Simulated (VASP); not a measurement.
Here is the system:

```xyz
2
Lattice="3.8949 -2.1661 -0.0275 3.8949 2.1661 -0.0275 2.7153 0.0000 3.5341" Properties=species:S:1:pos:R:3 pbc="T T T"
Sb     2.4744     0.0000     0.8195
Sb     8.0307     0.0000     2.6597
```

Level of theory: PBEsol GGA, VASP's PBE PAW potentials (set 64) (plane waves; VASP). Settings: 530 eV cut-off, 7×7×7 Γ-centred mesh, Gaussian smearing of 0.050 eV, potentials Sb.

Tensors are in the Cartesian frame of the cell as typed. Finite-difference elastic constants of metals are sensitive to mesh and smearing; shear constants can be off by tens of GPa.

### Question
Give the elastic stiffness tensor with the ions relaxed (GPa, in the frame of the cell).

### Answer

```
       xx    yy     zz    yz     xz    xy
--  -----  ----  -----  ----  -----  ----
xx   72.6  14.9   36.7   0.0  -20.3   0.0
yy   14.9   109   39.3   0.0   21.4   0.0
zz   36.7  39.3   82.6   0.0  -13.9   0.0
yz    0.0   0.0    0.0  56.8    0.0  19.3
xz  -20.3  21.4  -13.9   0.0   47.9   0.0
xy    0.0   0.0    0.0  19.3    0.0  26.7
```

### Question
What does the run give for the Hill bulk modulus, Hill shear modulus, Young's modulus, Poisson's ratio?

### Answer

```
Property              Result
------------------  --------
Hill bulk modulus   48.0 GPa
Hill shear modulus  31.8 GPa
Young's modulus     78.0 GPa
Poisson's ratio        0.229
```

The compound is Sb in the a7 structure. It was relaxed first.
